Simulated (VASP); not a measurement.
```
Pb
1.0
    3.55613     0.00000     0.00000
    0.00000     5.02913     0.00000
    0.00000     0.00000    25.90819
Pb
6
Cartesian
  0.00000   0.00000   8.75946
  1.77807   2.51457  10.18010
  0.00000   0.00000  12.16893
  1.77807   2.51457  13.73927
  0.00000   0.00000  15.72809
  1.77807   2.51457  17.14873
```

Calculation: PBE GGA, VASP's PBE PAW potentials (set 64) (plane waves; VASP 6.6.1). Run with PREC = Normal, 400 eV cut-off, 8×6×1 Γ-centred mesh, first-order Methfessel-Paxton smearing of 0.10 eV, potentials Pb_d.

Unless said otherwise, spin-orbit coupling is left out, though it shifts the bands of the heavy elements here.

Task: Predict the energy per atom (σ→0), band gap (on the k-mesh) with the smallest direct gap where there is one.

Result: 
```
Item                                                        Result
------------------------  ----------------------------------------
band gap (on the k-mesh)  none (metal, semimetal or under 0.01 eV)
energy per atom (σ→0)                               -3.433 eV/atom
```

The cell is a thin slab with vacuum, built from Pb (fcc): (110) face.
